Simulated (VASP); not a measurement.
Input:

```xyz
2
Lattice="0.0000 3.2566 3.2241 3.2566 0.0000 3.2241 3.2566 3.2566 0.0000" Properties=species:S:1:pos:R:3 pbc="T T T"
Na     0.0000     0.0000     0.0000
I      3.2566     3.2566     3.2241
```

The numbers are results of PBE GGA, VASP's PBE PAW potentials (set 64) (plane waves; VASP 6.6.1), not measurements. Settings: 480 eV cut-off, 6×6×6 Γ-centred mesh, Gaussian smearing of 0.050 eV, potentials Na_pv I.

Unless said otherwise, spin-orbit coupling is left out, though it shifts the bands of the heavy elements here.

Estimate the energy per atom (σ→0), band gap (on the k-mesh) with the smallest direct gap where there is one.

| Item | Value |
|---|---|
| band gap (on the k-mesh) | 3.61 eV |
| smallest direct gap (on the k-mesh) | 3.61 eV |
| energy per atom (σ→0) | -2.693 eV/atom |

Total energies compare only between runs with the same potentials, cut-off and functional.

The compound is NaI in the rock salt structure. This cell was strained or had an atom moved on purpose.
